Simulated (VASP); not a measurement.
# Nb4GaSe8 with PBEsol: from relaxation to properties, part 2 of 4

What structure and properties does PBEsol give Nb4GaSe8, and how near are they to the measured ones? The start is a cell from a database of measured crystal structures.

VASP 6.6.1, plane waves and PAW; the level of theory is named at each step.

Still holding for the runs below: This run has no spin polarisation. Its electron count is odd, so without a moment it is a metal by construction. The k-mesh is coarse for a metal.

So far. Step 2 (Full relaxation (PBEsol)): It ends with a largest force of 0.004 eV/Å and a pressure of 0.00 GPa. The volume lies -1.8 % from that of the database's start, which holds the thermal and zero-point expansion of its experiment. The relaxed cell has a = 10.357 Å (conventional setting).

## 3. Second relaxation

Level of this step: PBEsol; plane waves and PAW (Nb_sv, Ga_d, Se) (VASP).

A relaxation keeps the plane waves of the cell it began with, so it is repeated from the new cell, on a basis made for it.

INCAR

```
SYSTEM = Nb4GaSe8
PREC = Accurate
ENCUT = 400
EDIFF = 1E-06
NELM = 100
ISMEAR = 0
SIGMA = 0.05
LREAL = .FALSE.
ALGO = Normal
GGA = PS
NBANDS = 70
LASPH = .TRUE.
LORBIT = 11
LWAVE = .FALSE.
LCHARG = .FALSE.
KPAR = 8
IBRION = 2
NSW = 60
ISIF = 3
EDIFFG = -0.01
```

POSCAR

```
Nb4GaSe8
1.0
    0.0000000000      5.1783004185      5.1783004185
    5.1783004185      0.0000000000      5.1783004185
    5.1783004185      5.1783004185      0.0000000000
Nb Ga Se
4 1 8
Direct
    0.3969568756      0.3969568756      0.3969568756
    0.8091293732      0.3969568756      0.3969568756
    0.3969568756      0.3969568756      0.8091293732
    0.3969568756      0.8091293732      0.3969568756
    0.0000000000      0.0000000000      0.0000000000
    0.6361104527      0.6361104527      0.6361104527
    0.0916686420      0.6361104527      0.6361104527
    0.6361104527      0.6361104527      0.0916686420
    0.6361104527      0.0916686420      0.6361104527
    0.1353141680      0.1353141680      0.1353141680
    0.5940574959      0.1353141680      0.1353141680
    0.1353141680      0.1353141680      0.5940574959
    0.1353141680      0.5940574959      0.1353141680
```

KPOINTS

```
Automatic mesh
0
Gamma
4 4 4
0 0 0
```

The projector-augmented-wave data sets are Nb_sv, Ga_d and Se (PBE family, release 64).

Started as:

```sh
$ mpirun -np 8 vasp_std
```

What it wrote:

```text
[banner, memory and clock lines left out]
running    8 mpi-ranks, on    1 nodes
 distrk:  each k-point on    1 cores,    8 groups
 distr:  one band on    1 cores,    1 groups

 POSCAR found type information on POSCAR NbGaSe
 POSCAR found :  3 types and      13 ions
 [... a notice as in an earlier step ...]

 [... a notice as in an earlier step ...]

 LDA part: xc-table for (Slater+PW92), standard interpolation
 POSCAR, INCAR and KPOINTS ok, starting setup
 FFT: planning ... GRIDC
 FFT: planning ... GRID_SOFT
 FFT: planning ... GRID
 WAVECAR not read
 entering main loop
       N       E                     dE             d eps       ncg     rms          rms(c)
DAV:   1     0.113137028700E+04    0.11314E+04   -0.46098E+04  1176   0.142E+03
DAV:   2     0.704964979788E+02   -0.10609E+04   -0.10210E+04  1264   0.474E+02
DAV:   3    -0.778439401590E+02   -0.14834E+03   -0.14174E+03  1572   0.152E+02
DAV:   4    -0.921528521473E+02   -0.14309E+02   -0.14028E+02  1784   0.466E+01
DAV:   5    -0.933248774283E+02   -0.11720E+01   -0.11653E+01  1920   0.108E+01    0.177E+01
DAV:   6    -0.893186852973E+02    0.40062E+01   -0.15447E+01  1704   0.243E+01    0.679E+00
DAV:   7    -0.889486545425E+02    0.37003E+00   -0.22301E+00  1512   0.595E+00    0.399E+00
DAV:   8    -0.889266460455E+02    0.22008E-01   -0.59330E-01  1720   0.279E+00    0.168E+00
DAV:   9    -0.889277789371E+02   -0.11329E-02   -0.98802E-02  1792   0.142E+00    0.639E-01
DAV:  10    -0.889256803225E+02    0.20986E-02   -0.26586E-02  1512   0.754E-01    0.181E-01
DAV:  11    -0.889257029608E+02   -0.22638E-04   -0.36440E-03  1584   0.243E-01    0.100E-01
DAV:  12    -0.889258056830E+02   -0.10272E-03   -0.71488E-04  1864   0.996E-02    0.243E-02
DAV:  13    -0.889258094628E+02   -0.37798E-05   -0.41313E-05  1528   0.302E-02    0.166E-02
DAV:  14    -0.889258111847E+02   -0.17219E-05   -0.16609E-05  1504   0.157E-02    0.573E-03
DAV:  15    -0.889258121569E+02   -0.97211E-06   -0.25715E-06  1088   0.783E-03
   1 F= -.88925812E+02 E0= -.88920639E+02  d E =-.889258E+02
 curvature:   0.00 expect dE= 0.000E+00 dE for cont linesearch  0.000E+00
 trial: gam= 0.00000 g(F)=  0.929E-05 g(S)=  0.892E-07 ort = 0.000E+00 (trialstep = 0.100E+01)
 search vector abs. value=  0.938E-05
 reached required accuracy - stopping structural energy minimisation
```

Run time: 18 s. Hardware: 8 MPI ranks of Intel Xeon 6975P-C (Granite Rapids), shared host; peak memory 3.1 GiB; 2.3 min of CPU time.

From OUTCAR (step 3):

```text
  LATTYP: Found a face centered cubic cell.
 ALAT       =    10.3566008370

The static configuration has the point symmetry T_d .

 Found      8 irreducible k-points:

   ENCUT  =  400.0 eV  29.40 Ry    5.42 a.u.  11.94 11.94 11.94*2*pi/ulx,y,z

   NELECT =     113.0000    total number of electrons

 E-fermi :   6.1618

 k-point     1 :       0.0000    0.0000    0.0000
  band No.  band energies     occupation
    ...
     52       5.0580      2.00000
     53       5.0580      2.00000
     54       5.1874      2.00000
     55       5.1874      2.00000
     56       5.1874      2.00000
     57       6.2606      0.00522
     58       6.2606      0.00522
     59       6.2606      0.00522
     60       6.8708      0.00000
     61       8.3916      0.00000
    ...

 k-point     2 :       0.2500    0.0000    0.0000
  band No.  band energies     occupation
    ...
     52       4.5466      2.00000
     53       4.9238      2.00000
     54       4.9238      2.00000
     55       5.3912      2.00000
     56       5.3912      2.00000
     57       6.3491      0.00000
     58       6.3491      0.00000
     59       6.3543      0.00000
     60       7.0724      0.00000
     61       8.1326      0.00000
    ...

  Total        0.0028305      0.0028305      0.0028305      0.0000000      0.0000000      0.0000000
  in kB        0.0163297      0.0163297      0.0163297      0.0000000      0.0000000      0.0000000
  external PRESSURE =       0.0163297 kB  Pullay stress =       0.0000000 kB

  energy-cutoff  :      400.00
  volume of cell :      277.71
      direct lattice vectors                 reciprocal lattice vectors
     0.000000000  5.178300419  5.178300419    -0.096556777  0.096556777  0.096556777
     5.178300419  0.000000000  5.178300419     0.096556777 -0.096556777  0.096556777
     5.178300419  5.178300419  0.000000000     0.096556777  0.096556777 -0.096556777

 POSITION                                       TOTAL-FORCE (eV/Angst)
 -----------------------------------------------------------------------------------
      4.11112      4.11112      4.11112        -0.000204     -0.000204     -0.000204
      4.11112      6.24548      6.24548        -0.000204      0.000204      0.000204
      6.24548      6.24548      4.11112         0.000204      0.000204     -0.000204
      6.24548      4.11112      6.24548         0.000204     -0.000204      0.000204
      0.00000      0.00000      0.00000         0.000000      0.000000      0.000000
      6.58794      6.58794      6.58794         0.003107      0.003107      0.003107
      6.58794      3.76866      3.76866         0.003107     -0.003107     -0.003107
      3.76866      3.76866      6.58794        -0.003107     -0.003107      0.003107
      3.76866      6.58794      3.76866        -0.003107      0.003107     -0.003107
      1.40139      1.40139      1.40139        -0.002519     -0.002519     -0.002519
      1.40139      3.77691      3.77691        -0.002519      0.002519      0.002519
      3.77691      3.77691      1.40139         0.002519      0.002519     -0.002519
      3.77691      1.40139      3.77691         0.002519     -0.002519      0.002519
 -----------------------------------------------------------------------------------
    total drift:                                0.000001      0.000001      0.000000

  FREE ENERGIE OF THE ION-ELECTRON SYSTEM (eV)
  ---------------------------------------------------
  free  energy   TOTEN  =       -88.9258121569 eV

  energy  without entropy=      -88.9154665606  energy(sigma->0) =      -88.92063936

 total charge
# of ion       s       p       d       tot
------------------------------------------
    1        2.161   6.021   2.446  10.628
    2        2.161   6.021   2.446  10.628
    3        2.161   6.021   2.446  10.628
    4        2.161   6.021   2.446  10.628
    5        0.877   0.723  10.018  11.618
    6        1.473   2.369   0.064   3.906
    7        1.473   2.369   0.064   3.906
    8        1.473   2.369   0.064   3.906
    9        1.473   2.369   0.064   3.906
   10        1.445   2.394   0.038   3.877
   11        1.445   2.394   0.038   3.877
   12        1.445   2.394   0.038   3.877
   13        1.445   2.394   0.038   3.877
--------------------------------------------------
tot         21.191  43.862  20.211  85.264

[... 5 parts as in an earlier step ...]

[... 6 further parts left out ...]
```

CONTCAR:

```
Nb4GaSe8
   1.00000000000000
     0.0000000000000000    5.1783004185000001    5.1783004185000001
     5.1783004185000001    0.0000000000000000    5.1783004185000001
     5.1783004185000001    5.1783004185000001    0.0000000000000000
  Nb              Ga              Se
     4     1     8
Direct
     0.3969568755999973    0.3969568755999973    0.3969568755999973
     0.8091293732000011    0.3969568755999973    0.3969568755999973
     0.3969568755999973    0.3969568755999973    0.8091293732000011
     0.3969568755999973    0.8091293732000011    0.3969568755999973
     0.0000000000000000    0.0000000000000000    0.0000000000000000
     0.6361104527000023    0.6361104527000023    0.6361104527000023
     0.0916686420000019    0.6361104527000023    0.6361104527000023
     0.6361104527000023    0.6361104527000023    0.0916686420000019
     0.6361104527000023    0.0916686420000019    0.6361104527000023
     0.1353141680000007    0.1353141680000007    0.1353141680000007
     0.5940574959000031    0.1353141680000007    0.1353141680000007
     0.1353141680000007    0.1353141680000007    0.5940574959000031
     0.1353141680000007    0.5940574959000031    0.1353141680000007
```

Little changed from the start: no atom moved by 0.005 Å and no cell edge by 0.1 %.

This step gave:

* free energy (TOTEN): -88.9258 eV
* energy at zero smearing: -88.9206 eV
* pressure: 0.001633 GPa
* SCF cycles over all ionic steps: 15

It ends with a largest force of 0.005 eV/Å and a pressure of 0.00 GPa. The volume moved by under 0.01 %: the run met its threshold at the first step.

## 4. Single point with fields (PBEsol)

A single point on the relaxed cell gives a clean self-consistent state, with density, ELF and potential written out.

INCAR: that of step 3 with these lines changed.

```diff
@@ -14,7 +14,5 @@
 LWAVE = .FALSE.
-LCHARG = .FALSE.
-KPAR = 8
-IBRION = 2
-NSW = 60
-ISIF = 3
-EDIFFG = -0.01
+LCHARG = .TRUE.
+ISIF = 2
+LELF = .TRUE.
+LVHAR = .TRUE.
```

POSCAR is that of step 3.

KPOINTS is that of step 3.

Started as:

```sh
$ mpirun -np 8 vasp_std
```

What it wrote:

```text
[banner, memory and clock lines left out]
running    8 mpi-ranks, on    1 nodes
 distrk:  each k-point on    8 cores,    1 groups
 distr:  one band on    1 cores,    8 groups

 POSCAR found type information on POSCAR NbGaSe
 POSCAR found :  3 types and      13 ions
 [... a notice as in an earlier step ...]

 [... a notice as in an earlier step ...]

 LDA part: xc-table for (Slater+PW92), standard interpolation
|                                                                             |
|           W    W    AA    RRRRR   N    N  II  N    N   GGGG   !!!           |
|           W    W   A  A   R    R  NN   N  II  NN   N  G    G  !!!           |
|           W    W  A    A  R    R  N N  N  II  N N  N  G       !!!           |
|           W WW W  AAAAAA  RRRRR   N  N N  II  N  N N  G  GGG   !            |
|           WW  WW  A    A  R   R   N   NN  II  N   NN  G    G                |
|           W    W  A    A  R    R  N    N  II  N    N   GGGG   !!!           |
|                                                                             |
|     The number of bands has been changed from the values supplied in        |
|     The orbitals not found in the WAVECAR file will be initialized with     |
|     random numbers, which is usually adequate. For correlated               |
|     calculations, however, you should redo the groundstate calculation.     |
|     I found NBANDS = 70. Now, NBANDS = 72.                                  |
|                                                                             |

 POSCAR, INCAR and KPOINTS ok, starting setup
 FFT: planning ... GRIDC
 FFT: planning ... GRID_SOFT
 FFT: planning ... GRID
 WAVECAR not read
 entering main loop
       N       E                     dE             d eps       ncg     rms          rms(c)
DAV:   1     0.115099603907E+04    0.11510E+04   -0.45291E+04  1208   0.138E+03
DAV:   2     0.688624078064E+02   -0.10821E+04   -0.10343E+04  1320   0.475E+02
DAV:   3    -0.785058150779E+02   -0.14737E+03   -0.13996E+03  1584   0.151E+02
DAV:   4    -0.923061829913E+02   -0.13800E+02   -0.13565E+02  1872   0.456E+01
DAV:   5    -0.933343434721E+02   -0.10282E+01   -0.10226E+01  1984   0.102E+01    0.178E+01
DAV:   6    -0.893165497679E+02    0.40178E+01   -0.14043E+01  1752   0.236E+01    0.676E+00
DAV:   7    -0.889507727642E+02    0.36578E+00   -0.21804E+00  1528   0.579E+00    0.401E+00
DAV:   8    -0.889260249933E+02    0.24748E-01   -0.59164E-01  1776   0.276E+00    0.172E+00
DAV:   9    -0.889267534946E+02   -0.72850E-03   -0.81041E-02  1824   0.128E+00    0.592E-01
DAV:  10    -0.889257077489E+02    0.10457E-02   -0.17332E-02  1592   0.625E-01    0.172E-01
DAV:  11    -0.889257244953E+02   -0.16746E-04   -0.25857E-03  1680   0.207E-01    0.863E-02
DAV:  12    -0.889258063958E+02   -0.81901E-04   -0.51813E-04  1808   0.819E-02    0.241E-02
DAV:  13    -0.889258096975E+02   -0.33017E-05   -0.38515E-05  1680   0.288E-02    0.160E-02
DAV:  14    -0.889258113985E+02   -0.17009E-05   -0.12118E-05  1464   0.136E-02    0.491E-03
DAV:  15    -0.889258121759E+02   -0.77738E-06   -0.14372E-06   928   0.657E-03
   1 F= -.88925812E+02 E0= -.88920639E+02  d E =-.103456E-01
```

The job ended after 14 s (8 MPI ranks; peak memory 1.4 GiB).

Parts of OUTCAR (step 4):

```text
The static configuration has the point symmetry T_d .

 Found      8 irreducible k-points:

   k-points           NKPTS =      8   k-points in BZ     NKDIM =      8   number of bands    NBANDS=     72

   NELECT =     113.0000    total number of electrons

 E-fermi :   6.1619

 k-point     1 :       0.0000    0.0000    0.0000
  band No.  band energies     occupation
    ...
     52       5.0581      2.00000
     53       5.0581      2.00000
     54       5.1874      2.00000
     55       5.1874      2.00000
     56       5.1874      2.00000
     57       6.2607      0.00522
     58       6.2607      0.00522
     59       6.2607      0.00522
     60       6.8708      0.00000
     61       8.3917      0.00000
    ...

 k-point     2 :       0.2500    0.0000    0.0000
  band No.  band energies     occupation
    ...
     52       4.5467      2.00000
     53       4.9239      2.00000
     54       4.9239      2.00000
     55       5.3913      2.00000
     56       5.3913      2.00000
     57       6.3492      0.00000
     58       6.3492      0.00000
     59       6.3544      0.00000
     60       7.0724      0.00000
     61       8.1327      0.00000
    ...

  Total       -0.0004803     -0.0004803     -0.0004803      0.0000000     -0.0000000     -0.0000000
  in kB       -0.0027707     -0.0027707     -0.0027707      0.0000000     -0.0000000     -0.0000000
  external PRESSURE =      -0.0027707 kB  Pullay stress =       0.0000000 kB

 POSITION                                       TOTAL-FORCE (eV/Angst)
 -----------------------------------------------------------------------------------
      4.11112      4.11112      4.11112        -0.000199     -0.000199     -0.000199
      4.11112      6.24548      6.24548        -0.000199      0.000199      0.000199
      6.24548      6.24548      4.11112         0.000199      0.000199     -0.000199
      6.24548      4.11112      6.24548         0.000199     -0.000199      0.000199
      0.00000      0.00000      0.00000         0.000000      0.000000      0.000000
      6.58794      6.58794      6.58794         0.003231      0.003231      0.003231
      6.58794      3.76866      3.76866         0.003231     -0.003231     -0.003231
      3.76866      3.76866      6.58794        -0.003231     -0.003231      0.003231
      3.76866      6.58794      3.76866        -0.003231      0.003231     -0.003231
      1.40139      1.40139      1.40139        -0.002580     -0.002580     -0.002580
      1.40139      3.77691      3.77691        -0.002580      0.002580      0.002580
      3.77691      3.77691      1.40139         0.002580      0.002580     -0.002580
      3.77691      1.40139      3.77691         0.002580     -0.002580      0.002580
 -----------------------------------------------------------------------------------
    total drift:                                0.000001      0.000001      0.000000

  FREE ENERGIE OF THE ION-ELECTRON SYSTEM (eV)
  ---------------------------------------------------
  free  energy   TOTEN  =       -88.9258121759 eV

  energy  without entropy=      -88.9154665761  energy(sigma->0) =      -88.92063938

 total charge
# of ion       s       p       d       tot
------------------------------------------
    1        2.161   6.021   2.445  10.628
    2        2.161   6.021   2.445  10.628
    3        2.161   6.021   2.445  10.628
    4        2.161   6.021   2.445  10.628
    5        0.877   0.723  10.018  11.618
    6        1.473   2.369   0.064   3.906
    7        1.473   2.369   0.064   3.906
    8        1.473   2.369   0.064   3.906
    9        1.473   2.369   0.064   3.906
   10        1.445   2.394   0.038   3.877
   11        1.445   2.394   0.038   3.877
   12        1.445   2.394   0.038   3.877
   13        1.445   2.394   0.038   3.877
--------------------------------------------------
tot         21.191  43.862  20.211  85.264

[... 7 parts as in an earlier step ...]

[... 5 further parts left out ...]
```

Numbers from this step:

| Property | Result |
| --- | --- |
| SCF cycles | 15 |
| bands | 72 |
| pressure | -2.77e-4 GPa |

Valence electrons inside each PAW sphere by angular momentum. Sphere charges, by row:

```csv
atom,s (e),p (e),d (e),tot (e)
Nb1,2.161,6.021,2.445,10.63
Nb2,2.161,6.021,2.445,10.63
Nb3,2.161,6.021,2.445,10.63
Nb4,2.161,6.021,2.445,10.63
Ga5,0.877,0.723,10.02,11.62
Se6,1.473,2.369,0.064,3.906
Se7,1.473,2.369,0.064,3.906
Se8,1.473,2.369,0.064,3.906
Se9,1.473,2.369,0.064,3.906
Se10,1.445,2.394,0.038,3.877
Se11,1.445,2.394,0.038,3.877
Se12,1.445,2.394,0.038,3.877
Se13,1.445,2.394,0.038,3.877
```

Electrostatic potential energy in the ac plane at fractional y = 0.135, with atoms of Se within 0.2 Å of it. With pseudopotentials it is smooth inside the atoms' cores, unlike the true potential.

Values in eV, 11 rows by 16 columns, each cell a mean:
```
-13  -2   0  -1   0   1   2   2   2   1   0  -1   0  -1 -10 -19
 -6  -2   1   3   3   3   2   1   0   1   3   3   3   2   0  -5
 -7  -9  -3   2   4   4   2  -2 -13 -17  -6   1   3   4   2  -1
-31 -45 -38 -19   0   3   2  -4 -35 -46 -42 -21   0   3   3  -2
-17 -41 -28 -44 -17   1   2   0 -12 -39 -44 -44 -10   1   2   1
  0 -10 -29 -36 -16  -1   2   1   1  -4 -15 -17  -5   0   1   2
  2   2   1  -1  -1   1   2   2   2   2   2   2   2   2   2   2
 -5  -6  -2   1   2   2   1  -3  -7  -3   1   3   4   4   3   0
-30 -44 -38 -17  -1   2  -1 -18 -44 -40 -26  -3   2   3   2  -2
-19 -41 -27 -44 -16   0   1  -8 -39 -29 -40 -29  -3   0   0  -1
 -4 -14 -32 -37 -17  -1   2   1  -6 -26 -37 -27  -5  -3 -10  -9
```
Columns run along a (7.3 Å; values clipped at the 3rd and 97th percentile), rows up along c (7.3 Å). Atoms in or near the plane, at fractional coordinates: Se at (0.14, 0.14), Se at (0.59, 0.14), Se at (0.14, 0.59).

ELF in the ac plane at fractional y = 0.135, with atoms of Se within 0.2 Å of it. It is the smooth field of the valence electrons, not physical close to the nuclei.

Values, 11 rows by 16 columns, each cell a mean:
```
0.29 0.36 0.52 0.62 0.64 0.47 0.19 0.13 0.21 0.43 0.61 0.63 0.54 0.36 0.28 0.28
0.37 0.34 0.23 0.13 0.13 0.13 0.21 0.40 0.47 0.37 0.23 0.15 0.12 0.13 0.23 0.35
0.77 0.77 0.64 0.35 0.10 0.09 0.38 0.71 0.82 0.82 0.70 0.44 0.14 0.07 0.29 0.62
0.83 0.73 0.73 0.79 0.57 0.20 0.32 0.72 0.80 0.68 0.70 0.78 0.58 0.20 0.30 0.72
0.84 0.74 0.53 0.76 0.84 0.54 0.20 0.49 0.80 0.77 0.64 0.79 0.82 0.49 0.21 0.52
0.45 0.72 0.78 0.79 0.81 0.63 0.22 0.17 0.41 0.69 0.78 0.79 0.78 0.56 0.22 0.16
0.24 0.24 0.34 0.47 0.46 0.29 0.17 0.21 0.24 0.24 0.31 0.40 0.40 0.26 0.18 0.21
0.77 0.69 0.49 0.24 0.12 0.13 0.35 0.65 0.76 0.70 0.45 0.17 0.07 0.08 0.28 0.63
0.84 0.78 0.75 0.72 0.40 0.16 0.46 0.77 0.78 0.76 0.81 0.65 0.26 0.09 0.30 0.71
0.80 0.70 0.52 0.74 0.77 0.38 0.26 0.69 0.78 0.56 0.63 0.81 0.67 0.30 0.26 0.55
0.54 0.78 0.79 0.82 0.85 0.65 0.21 0.32 0.71 0.84 0.80 0.82 0.77 0.43 0.28 0.31
```
Columns run along a (7.3 Å), rows up along c (7.3 Å). Atoms in or near the plane, at fractional coordinates: Se at (0.14, 0.14), Se at (0.59, 0.14), Se at (0.14, 0.59).

Valence density in the ac plane at fractional y = 0.135, with atoms of Se within 0.2 Å of it. It is the smooth field of the valence electrons, not physical close to the nuclei.

Ten even steps from '0' (0.01 e/Å³) to '9' (0.85 e/Å³), each cell a mean:
```
53334421111234432379
52111111111111111237
42110001112110000123
43210000134321000012
56421000247763100013
79863100258997310014
88687310258748731014
87028621137824962113
59417841125887973112
36889842112578874211
12577632111235543111
11233321111112221111
21111111122110000111
44321011234421000012
78852101368863100014
89786211379787310014
87138521378128621113
68217831258406842113
47879841126978963223
34688742113588754455
```
Columns run along a (7.3 Å), rows up along c (7.3 Å). Atoms in or near the plane, at fractional coordinates: Se at (0.14, 0.14), Se at (0.59, 0.14), Se at (0.14, 0.59).

In this run the pressure is 0.00 GPa, small enough to go on.

[end of part 2 of 4]

[Lines on the potential files, build, host, timing and source positions are cut from VASP's logs without a mark.]

[Logs are printed without paths, hosts, clocks, repeated set-up lines and the standing remarks that a program may print on its own settings, such as how far it seeks lower states.]

[Hosts, paths, dates, database ids (printed as entryN), source tags and the programs' standing remarks are cut or masked in the printed files.]

[A measured line is paired with the nearest computed mode of its activity, which favours agreement.]

[In band tables of VASP the shares of atoms and orbitals are scaled to a sum of 1 inside the atoms' spheres.]
